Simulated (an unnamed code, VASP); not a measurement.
**Cross-check of CaRhS3 between VASP and the unnamed code**

Aim: how closely do two programs agree when they are given the same cell, functional and k mesh? The cell is generated by rule, not measured, and may not be a known phase. The cell is taken from a series of runs on this material, whose earlier steps may have relaxed, scaled, displaced or heated it; both programs get it as it stands.

Main program and level: unnamed code; plane waves, with VASP 6.6.1 beside it; LDA.

The structure was built from a prototype and need not be the compound's stable phase.

## Step 1: The structure

It takes space group Pm-3m (No. 221, cubic). Conventional cell: a = 4.604 Å, b = 4.604 Å, c = 4.604 Å, α = 90.00°, β = 90.00°, γ = 90.00°. Nearest to Ca lie 12 S at 3.26 Å. Nearest to Rh lie 6 S at 2.30 Å. S has 2 Rh at 2.30 Å and 4 Ca at 3.26 Å nearest. Farther neighbours and most contacts between anions are not listed.

## Step 2: unnamed code: single point, LDA

The unnamed code runs on its default PAW (the set named soft_2) files.

With cell and atoms fixed, the geometry can't cause a difference; cores, projectors, grids and the points listed under the comparison can.

input.yaml

```yaml
crystal:
  lattice:
    - [0.0, -4.60399829, 0.0]
    - [0.0, 0.0, 4.60399829]
    - [-4.60399829, 0.0, 0.0]
  atoms:
    - { symbol: Ca, position: [0.0, 0.0, 0.0] }
    - { symbol: Rh, position: [0.5, 0.5, 0.5] }
    - { symbol: S, position: [0.5, 0.5, 0.0] }
    - { symbol: S, position: [0.5, 0.0, 0.5] }
    - { symbol: S, position: [0.0, 0.5, 0.5] }
kpoints:
  mp_grid: { grid: [6, 6, 6] }
  band_path:
    path:
      - [[0.0, 0.0, 0.0], [0.0, 0.5, 0.0], [0.5, 0.5, 0.0], [0.0, 0.0, 0.0], [0.5, 0.5, 0.5], [0.0, 0.5, 0.0]]
      - [[0.5, 0.5, 0.5], [0.5, 0.5, 0.0]]
    npoints: 10
hamiltonian:
  xc: lda
scf:
  occupations: { method: gaussian, width: 0.08 }
  n_extra_bands: 19
  max_iter: 150
  lower_state_search: "off"
output:
  eigenvalues: true
  forces: true
  stress: true
  fatbands: true
  write_density: true
  write_potential: true
  elf: true
  volumetric_format: npy
```

Command:

```bash
> dft run input.yaml --threads 4 --pin off --max-ram 9216MiB --backend cpu --events-out ev --progress --plain --runs-dir out
```

Numbers of over 12 decimals in the logs are rounded to 6 here.

The program printed:

```text
scf.n_extra_bands = 19 over 23 filled bands (N_el = 45.0): the run solves 42 bands
Engine: dft, aarch64-unknown-linux-gnu
Pseudopotentials: kind: paw
Pseudopotential: Ca, paw, valence charge 10, recommended cutoff 420 eV (normal), Ca.paw
Pseudopotential: Rh, paw, valence charge 17, recommended cutoff 420 eV (normal), Rh.paw
Pseudopotential: S, paw, valence charge 6, recommended cutoff 420 eV (normal), S.paw
Functional definition: SPW92
  exchange = slater_x
  correlation = pw_c
Crystal: 5 atoms, lattice volume = 97.590 Å³
Basis set: ecut = 420 eV, 1935 PW (Γ)
Bands: 42, of which v1, the nominal top of the filled ones, is band 23 counted from 1 (22 counted from 0)
Symmetry: 48 space group operations
Space group: Pm-3m (ITA 221), of the structure as read, at distance tolerance 4.6e-5 Å
k-points: 20 of 216
Non-local potential: Ca, projectors of the file, l = 0: 3, l = 1: 2, l = 2: 2
Non-local potential: Rh, projectors of the file, l = 0: 3, l = 1: 2, l = 2: 2, l = 3: 1
Non-local potential: S, projectors of the file, l = 0: 2, l = 1: 2, l = 2: 2
PAW form: soft (Blöchl's): semilocal exchange-correlation on the pseudo side does not see the compensation charge
PAW frozen core: Ca, regenerated for the run's functional, and the local potential with it (the file was generated under x = pbe(κ = 0.804, μ = 0.219515), c = pbe(β = 0.066725))
PAW frozen core: Rh, regenerated for the run's functional, and the local potential with it (the file was generated under x = pbe(κ = 0.804, μ = 0.219515), c = pbe(β = 0.066725))
PAW frozen core: S, regenerated for the run's functional, and the local potential with it (the file was generated under x = pbe(κ = 0.804, μ = 0.219515), c = pbe(β = 0.066725))
PAW one-centre angular grid: Ca, 110 points (default); XC on 64 Gauss nodes
PAW one-centre angular grid: Rh, 590 points (default); XC on 64 Gauss nodes
PAW one-centre angular grid: S, 110 points (default); XC on 64 Gauss nodes
Initial density: superposition of atomic densities (neutral atoms: chi_scale 0, normalization atom), corrected by the library's trained network
Initial wavefunctions: pseudopotential atomic-orbital guess
Functional: x = slater, c = lda
SCF iter   1: F=—  HF=-10662.865134 eV  |F-HF|=—  |Δ(HF+E_count)|=         —  Δρ=1.37e-2  dr2=2.46e-1  ethr=1.77e-3  ⟨swp⟩=6.7  Hψ=4070  notcnv=0  defer=114
preconditioner: auto → Kerker (q_TF=auto, 2.398 Å⁻¹)  [metal: Δε(μ)=0.022 eV  Ē_g=14.835 eV  σ=0.080 eV  W_gap=0.16  n_scr=26 (ndim 8)  ℏωp=22.2 eV  f_vac=0.000  D(μ)=8.28/eV (n_scr^D=92)]
SCF iter   2: F=—  HF=-10662.842778 eV  |F-HF|=—  |Δ(HF+E_count)|=   2.24e-2  Δρ=7.32e-3  dr2=7.23e-2  ethr=5.47e-4  ⟨swp⟩=1.0  Hψ=1000  notcnv=0  defer=148
SCF iter   3: F=—  HF=-10662.832027 eV  |F-HF|=—  |Δ(HF+E_count)|=   1.08e-2  Δρ=1.10e-3  dr2=1.03e-3  ethr=1.61e-4  ⟨swp⟩=1.1  Hψ=620  notcnv=0  defer=148
SCF iter   4: F=—  HF=-10662.831821 eV  |F-HF|=—  |Δ(HF+E_count)|=   2.06e-4  Δρ=2.92e-4  dr2=2.07e-4  ethr=2.28e-6  ⟨swp⟩=2.2  Hψ=771  notcnv=0  defer=148
SCF iter   5: F=—  HF=-10662.831773 eV  |F-HF|=—  |Δ(HF+E_count)|=   4.86e-5  Δρ=8.35e-5  dr2=1.99e-5  ethr=4.59e-7  ⟨swp⟩=2.4  Hψ=846  notcnv=0  defer=148
SCF iter   6: F=—  HF=-10662.831762 eV  |F-HF|=—  |Δ(HF+E_count)|=   1.02e-5  Δρ=2.18e-5  dr2=8.42e-7  ethr=4.42e-8  ⟨swp⟩=2.2  Hψ=895  notcnv=0  defer=148
SCF iter   7: F=-10662.831762 eV  HF=-10662.831762 eV  |F-HF|=4.86e-9  |Δ(HF+E_count)|=   1.95e-7  Δρ=6.20e-6  dr2=1.90e-8  ethr=2.22e-10  ⟨swp⟩=15.7  Hψ=5966  notcnv=0
SCF 1 converged in 7 iterations: F = -10662.831762 eV  dr2 = 1.90e-8
  greatest PAW one-centre occupation: 1.000 electrons in one spin orbital (limit 2), on the Rh atom at site 1 (counted from 0), in its partial waves of l = 0
NSCF: frozen V_eff on 62 k-points
SCF converged after 7 iterations
Free energy (F): -10662.831762 eV
Harris-Foulkes:  -10662.831762 eV  (|F-HF|=4.86e-9)
Internal energy: -10662.803224 eV  (E = F + TS)
E sigma→0 (E₀):  -10662.817493 eV
Entropy (-TS):   -0.028538 eV (-5.708 meV/atom)
Fermi energy:    8.727897 eV
--- Per-component energies (eV) ---
  E_band       = -395.598780
  E_kinetic    = 1175.671746
  E_local      = -3934.570057  (includes V_loc(G=0)·N_el)
  E_nonlocal   = 517.554137
  E_hartree    = 1457.965760
  E_xc         = -645.447057
  E_vxc        = -712.451989  (∫ρ·V_xc dr)
  E_paw        = -5987.230934  (= ΣΔE_a)
  E_vpaw       = -357.729838  (= ΣTr[D̂ρ^β])
  E_aug_tail   = 0.000741  (compensation charges beyond the density's cutoff)
  E_ewald      = -3248.112801
  E_core_change = 1.365241  (= ΣΔE_core)
  E_smearing   = -0.028538  (= −TS)
  E_closure    = -0.000000  (closes the sum)
  Σ components = -10662.831762   (vs F -10662.831762, Δ=0.00e0)
--- Forces (eV/Å), atoms counted from 1 ---
  atom   1  Ca     0.00000000    -0.00000000     0.00000000
  atom   2  Rh    -0.00000000     0.00000000     0.00000000
  atom   3  S     -0.00000000    -0.00000000     0.00000000
  atom   4  S      0.00000000     0.00000000     0.00000000
  atom   5  S      0.00000000     0.00000000     0.00000000
  max |Σ_I F_I| component: 1.25e-28 eV/Å
--- Stress (GPa, compression-positive) ---
       -0.333467       0.000000      -0.000000
        0.000000      -0.333467       0.000000
       -0.000000       0.000000      -0.333467
  P = ⅓ Tr σ = -0.3335 GPa (-3.335 kbar)
--- Band table (eV; the first three rows and the last of 20) ---
  k-point 0: bands = [... 19 lower, 7.5232, 7.5232, 7.5232, 8.4064, 8.4064, 8.4064, 10.8407, 11.5524, ... 15 higher]
  k-point 1: bands = [... 19 lower, 7.5687, 7.7682, 7.7682, 8.4807, 8.4807, 9.1107, 11.3504, 11.8276, ... 15 higher]
  k-point 2: bands = [... 19 lower, 7.5772, 7.9607, 7.9607, 8.7789, 8.7789, 9.8489, 12.3065, 12.3194, ... 15 higher]
  k-point 19: bands = [... 19 lower, 8.5089, 9.1774, 9.1774, 9.1774, 11.1416, 12.5163, 12.5163, 12.5163, ... 15 higher]
```

Elapsed: 3.1 s, on 4 threads of Arm Neoverse V2, shared host; peak memory 0.43 GiB.

Reading the cycles: dr2 is the Hartree energy of the density residual (eV), the measure of convergence; HF is the Harris–Foulkes estimate of the energy, which meets the free energy F at convergence.

## Step 3: VASP: single point, LDA

The same cell, functional (in two slightly different forms), mesh and smearing now go to VASP, with its own data sets.

Lines of VASP's logs that name or quote its potential files are left out.

INCAR

```
SYSTEM = CaRhS3
  ALGO = Normal
  EDIFF = 1E-6
  ENCUT = 520
  ISIF = 2
  ISMEAR = 0
  LASPH = .TRUE.
  LCHARG = .FALSE.
  LREAL = .FALSE.
  LWAVE = .FALSE.
  NBANDS = 30
  NELM = 80
  PREC = Accurate
  SIGMA = 0.08
```

POSCAR

```
CaRhS3
1.0
    0.0000000000     -4.6039982900      0.0000000000
    0.0000000000      0.0000000000      4.6039982900
   -4.6039982900      0.0000000000      0.0000000000
Ca Rh S
1 1 3
Direct
    0.0000000000      0.0000000000      0.0000000000
    0.5000000000      0.5000000000      0.5000000000
    0.5000000000      0.5000000000      0.0000000000
    0.5000000000      0.0000000000      0.5000000000
    0.0000000000      0.5000000000      0.5000000000
```

KPOINTS

```
k-points
0
G
  6 6 6
  0 0 0
```

The projector-augmented-wave data sets are Ca_sv, Rh_pv and S (LDA family, release 64).

Command:

```bash
> mpirun -np 1 vasp_std > vasp.out
```

The program printed:

```text
[banner, memory and clock lines left out]
POSCAR found type information on POSCAR CaRhS
 POSCAR found :  3 types and       5 ions
 LDA part: xc-table for (Slater(with rela. corr.)+CA(PZ))
 , standard interpolation
 POSCAR, INCAR and KPOINTS ok, starting setup
 FFT: planning ... GRIDC
 FFT: planning ... GRID_SOFT
 FFT: planning ... GRID
 WAVECAR not read
 entering main loop
N       E                     dE             d eps       ncg     rms          rms(c)
DAV:   1     0.367186983344E+03    0.36719E+03   -0.22340E+04  1256   0.137E+03
DAV:   2    -0.583780828682E+01   -0.37302E+03   -0.36037E+03  1328   0.365E+02
DAV:   3    -0.287573301408E+02   -0.22920E+02   -0.22388E+02  1648   0.818E+01
DAV:   4    -0.295800072372E+02   -0.82268E+00   -0.81995E+00  1846   0.133E+01
DAV:   5    -0.295909570824E+02   -0.10950E-01   -0.10944E-01  1582   0.143E+00    0.215E+01
DAV:   6    -0.306643986540E+02   -0.10734E+01   -0.51338E+01  1320   0.327E+01    0.208E+01
DAV:   7    -0.279341287668E+02    0.27303E+01   -0.88636E+00  1326   0.238E+01    0.871E+00
DAV:   8    -0.280291431459E+02   -0.95014E-01   -0.18724E+00  1364   0.624E+00    0.391E+00
DAV:   9    -0.279376357343E+02    0.91507E-01   -0.82158E-01  1326   0.469E+00    0.102E+00
DAV:  10    -0.279357811673E+02    0.18546E-02   -0.21231E-02  1444   0.765E-01    0.564E-01
DAV:  11    -0.279347185251E+02    0.10626E-02   -0.11971E-02  1504   0.574E-01    0.337E-01
DAV:  12    -0.279344761919E+02    0.24233E-03   -0.89109E-04  1532   0.180E-01    0.201E-01
DAV:  13    -0.279344446678E+02    0.31524E-04   -0.11069E-04  1620   0.407E-02    0.101E-01
DAV:  14    -0.279344169881E+02    0.27680E-04   -0.58492E-05  1400   0.373E-02    0.247E-02
DAV:  15    -0.279344127748E+02    0.42134E-05   -0.33242E-05  1354   0.280E-02    0.582E-03
DAV:  16    -0.279344127184E+02    0.56325E-07   -0.37777E-06   986   0.118E-02
   1 F= -.27934413E+02 E0= -.27919928E+02  d E =-.289689E-01
```

Hardware: 1 MPI rank of an x86-64 processor (model not recorded), shared host.

OUTCAR, selected parts (step 3):

```text
 ion  position               nearest neighbor table
   1  0.000  0.000  0.000-
   2  0.500  0.500  0.500-   3 2.30   4 2.30   5 2.30   3 2.30   4 2.30   5 2.30
   3  0.500  0.500  0.000-   2 2.30   2 2.30
   4  0.500  0.000  0.500-   2 2.30   2 2.30
   5  0.000  0.500  0.500-   2 2.30   2 2.30

----------------------------------------------------------------------------------------

  volume of cell :      97.5900

  direct lattice vectors                    reciprocal lattice vectors
     0.000000000 -4.603998290  0.000000000     0.000000000 -0.217202513  0.000000000
     0.000000000  0.000000000  4.603998290     0.000000000  0.000000000  0.217202513
    -4.603998290  0.000000000  0.000000000    -0.217202513  0.000000000  0.000000000

 Following reciprocal coordinates:
            Coordinates               Weight
  0.000000  0.000000  0.000000      1.000000
  0.166667  0.000000  0.000000      6.000000
  0.333333  0.000000  0.000000      6.000000
  0.500000  0.000000  0.000000      3.000000
  0.166667  0.166667  0.000000     12.000000
  0.333333  0.166667  0.000000     24.000000
  0.500000  0.166667  0.000000     12.000000
  0.333333  0.333333  0.000000     12.000000
  0.500000  0.333333  0.000000     12.000000
  0.500000  0.500000  0.000000      3.000000
  0.166667  0.166667  0.166667      8.000000
  0.333333  0.166667  0.166667     24.000000
  0.500000  0.166667  0.166667     12.000000
  0.333333  0.333333  0.166667     24.000000
  0.500000  0.333333  0.166667     24.000000
  0.500000  0.500000  0.166667      6.000000
  0.333333  0.333333  0.333333      8.000000
  0.500000  0.333333  0.333333     12.000000
  0.500000  0.500000  0.333333      6.000000
  0.500000  0.500000  0.500000      1.000000
   k-points           NKPTS =     20   k-points in BZ     NKDIM =     20   number of bands    NBANDS=     30
[...]
1     -41.1310      2.00000
      2     -41.1310      2.00000
      3     -41.1299      2.00000
      4     -35.2011      2.00000
      5     -16.4749      2.00000
      6     -16.4737      2.00000
      7     -16.4637      2.00000
      8      -7.6302      2.00000
      9      -6.7654      2.00000
     10      -6.7453      2.00000
     11      -0.5084      2.00000
     12      -0.1487      2.00000
     13       0.2631      2.00000
     14       0.5940      2.00000
     15       0.9366      2.00000
     16       1.3826      2.00000
     17       3.6924      2.00000
     18       3.8192      2.00000
     19       4.6696      2.00000
     20       4.8750      2.00000
     21       4.8848      2.00000
     22       5.1413      1.98786
     23       6.8522      0.00000
     24       8.8341      0.00000
     25       8.9162      0.00000
     26       9.3342      0.00000
     27       9.5110      0.00000
     28       9.9414      0.00000
     29      10.2310      0.00000
     30      10.8812      0.00000

 k-point    15 :       0.5000    0.3333    0.1667
  band No.  band energies     occupation
      1     -41.1315      2.00000
      2     -41.1309      2.00000
      3     -41.1299      2.00000
      4     -35.2010      2.00000
      5     -16.4789      2.00000
      6     -16.4733      2.00000
      7     -16.4631      2.00000
      8      -7.4432      2.00000
      9      -6.8030      2.00000
     10      -6.7354      2.00000
     11      -0.8045      2.00000
     12      -0.2056      2.00000
     13      -0.0568      2.00000
     14       0.6760      2.00000
     15       0.7340      2.00000
     16       1.3186      2.00000
     17       3.6408      2.00000
     18       3.8149      2.00000
     19       4.6395      2.00000
     20       4.9482      2.00000
     21       5.2656      1.24456
     22       5.4538      0.00257
     23       6.8236      0.00000
     24       9.1782      0.00000
     25       9.3387      0.00000
     26       9.4629      0.00000
     27       9.6596      0.00000
     28       9.9012      0.00000
     29      10.0552      0.00000
     30      10.6222      0.00000

 k-point    16 :       0.5000    0.5000    0.1667
  band No.  band energies     occupation
      1     -41.1314      2.00000
      2     -41.1314      2.00000
      3     -41.1299      2.00000
      4     -35.2009      2.00000
      5     -16.4777      2.00000
      6     -16.4777      2.00000
      7     -16.4625      2.00000
      8      -7.2608      2.00000
      9      -6.7730      2.00000
     10      -6.7730      2.00000
     11      -1.0131      2.00000
     12      -0.4644      2.00000
     13      -0.3010      2.00000
     14       0.6938      2.00000
     15       0.6938      2.00000
     16       1.1678      2.00000
     17       3.7302      2.00000
     18       3.7302      2.00000
     19       4.8565      2.00000
     20       5.3309      0.39899
     21       5.3309      0.39897
     22       5.6037      0.00000
     23       6.7960      0.00000
     24       8.9766      0.00000
     25       9.3717      0.00000
     26       9.9514      0.00000
     27      10.0191      0.00000
     28      10.0412      0.00000
     29      10.0412      0.00000
     30      10.7156      0.00000

 k-point    17 :       0.3333    0.3333    0.3333
  band No.  band energies     occupation
      1     -41.1309      2.00000
      2     -41.1309      2.00000
      3     -41.1309      2.00000
      4     -35.2009      2.00000
      5     -16.4734      2.00000
      6     -16.4720      2.00000
      7     -16.4720      2.00000
      8      -7.3278      2.00000
      9      -6.7436      2.00000
     10      -6.7436      2.00000
     11      -0.6349      2.00000
     12      -0.1203      2.00000
     13      -0.1203      2.00000
     14       0.3192      2.00000
     15       0.3613      2.00000
     16       0.3613      2.00000
     17       4.6525      2.00000
     18       4.7300      2.00000
     19       4.7300      2.00000
     20       4.8397      2.00000
     21       4.8397      2.00000
     22       5.2160      1.76524
     23       8.5927      0.00000
     24       8.8938      0.00000
     25       8.8938      0.00000
     26       9.3493      0.00000
     27       9.3493      0.00000
     28       9.7552      0.00000
     29      10.0841      0.00000
     30      10.0841      0.00000

------------------------ aborting loop because EDIFF is reached ----------------------------------------

  FORCE on cell =-STRESS in cart. coord.  units (eV):
  Direction    XX          YY          ZZ          XY          YZ          ZX
  --------------------------------------------------------------------------------------
  augment    80.21030    80.21030    80.21030    -0.00000    -0.00000    -0.00000
  -------------------------------------------------------------------------------------
  Total       -0.1980816     -0.1980816     -0.1980816     -0.0000000      0.0000000     -0.0000000
  in kB       -3.2519907     -3.2519907     -3.2519907     -0.0000000      0.0000000     -0.0000000
  external PRESSURE =      -3.2519907 kB  Pullay stress =       0.0000000 kB

 VOLUME and BASIS-vectors are now :
 -----------------------------------------------------------------------------
  energy-cutoff  :      520.00
  volume of cell :       97.59
      direct lattice vectors                 reciprocal lattice vectors
     0.000000000 -4.603998290  0.000000000     0.000000000 -0.217202513  0.000000000
     0.000000000  0.000000000  4.603998290     0.000000000  0.000000000  0.217202513
    -4.603998290  0.000000000  0.000000000    -0.217202513  0.000000000  0.000000000

 POSITION                                       TOTAL-FORCE (eV/Angst)
 -----------------------------------------------------------------------------------
      0.00000      0.00000      0.00000         0.000000      0.000000      0.000000
     -2.30200     -2.30200      2.30200         0.000000      0.000000      0.000000
      0.00000     -2.30200      2.30200         0.000000      0.000000      0.000000
     -2.30200     -2.30200      0.00000         0.000000      0.000000      0.000000
     -2.30200      0.00000      2.30200         0.000000      0.000000      0.000000
 -----------------------------------------------------------------------------------
    total drift:                               -0.000000     -0.000000      0.000000

  FREE ENERGIE OF THE ION-ELECTRON SYSTEM (eV)
  ---------------------------------------------------
  free  energy   TOTEN  =       -27.9344127184 eV

  energy  without entropy=      -27.9054438178  energy(sigma->0) =      -27.91992827

[... 3 further parts left out ...]
```

This run has no spin polarisation, so a moment on Rh, if there is one, isn't seen. Its electron count is odd, so without a moment it is a metal by construction.

## Step 4: Differences

Known differences besides the potentials themselves: the two LDA forms differ slightly; the data sets hold 45 valence electrons in the unnamed code (on its default PAW (the set named soft_2) files) and 43 in VASP; the cutoff is 420 eV in the unnamed code and 520 eV in VASP; VASP's log shows a relativistic correction to its local exchange, the unnamed code's none. Total energies have different zeros and are not compared.

The two programs side by side:

```tsv
quantity	unnamed code	VASP	difference
pressure (GPa)	-0.33	-0.33	-0.01
```

## Step 5: Results

| Property | Result |
| --- | --- |
| difference in pressure (single point, LDA) | -0.0083 GPa |

In words: The difference in pressure is -0.0083 GPa (single point, LDA), within the 1 GPa picked in this series as the mark of a large difference. The data sets hold unlike numbers of valence electrons (45 in the unnamed code and 43 in VASP), so part of the differences may come from the potentials. Such differences can come from data sets, numerical settings and the points named under the comparisons, not from the functional's error against experiment.

[Lines on the potential files, build, host, timing and source positions are cut from VASP's logs without a mark.]

[Logs are printed without paths, hosts, clocks, repeated set-up lines and the standing remarks that a program may print on its own settings, such as how far it seeks lower states.]

[Hosts, paths, dates, database ids (printed as entryN), source tags and the programs' standing remarks are cut or masked in the printed files.]

[VASP runs that did not converge can be left out without a line of their own.]
